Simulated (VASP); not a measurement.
Runs of VASP 6.6.1 on CsB5. All rows change the cell; the cell of one of them follows. Symmetry: F-43m, No. 216, cubic system. Conventional cell: a = 7.075 Å, b = 7.075 Å, c = 7.075 Å, α = 90.00°, β = 90.00°, γ = 90.00°. Around Cs (site symmetry -43m) lie 16 B at 2.93 to 3.06 Å. B (site symmetry -43m) is surrounded by 12 B at 2.93 Å and 4 Cs at 3.06 Å. Around B (site symmetry 3m) lie 6 B at 2.50 Å. The cell was built by a generator and needn't be a form met in nature.

```csv
task,cell,k mesh,cutoff (eV),mesh quality,gap on the mesh (eV),pressure (GPa),relaxed volume (Å³/atom),largest force (eV/Å)
relaxation of cell and atoms,"relaxed from: species swapped into the HoCu5 type (F-43m, No. 216)",4 × 4 × 4,600,coarse,none,0.0,16.03,-
single point,"species swapped into the HoCu5 type (F-43m, No. 216)",4 × 4 × 4,520,coarse,none,-7.7,-,-
single point,"species swapped into the HoCu5 type (F-43m, No. 216)",10 × 10 × 10,520,not flagged,none,0.2,-,0.01
relaxation of cell and atoms,"relaxed from: species swapped into the HoCu5 type (F-43m, No. 216)",10 × 10 × 10,600,not flagged,none,0.0,(a),0.01
```

Alike in all rows: level PBE; potentials or basis VASP PAW PBE potentials, release 64 (Cs_sv, B); no spin polarisation; smearing gaussian 0.1 eV.

Problem. Estimate the missing entries.

Solution. (a) 16.26.

Caveats: some runs use coarse meshes.

A k mesh can miss the band edges, and the runs leave out spin-orbit coupling on Cs.

A gap of «none» marks a metal or a gap under the smearing width.

Wall times with 6 atoms in the input: PBE single point (2 runs), 20 s to 1.9 min each; PBE cell relaxation (2 runs), 5.9 to 7.3 min each. They ran on one MPI rank of Intel Xeon Platinum 8375C (Ice Lake). Launch command: `mpirun -np 1 vasp_std > vasp.out`. This isn't a like-for-like benchmark. The hosts were shared with other jobs.
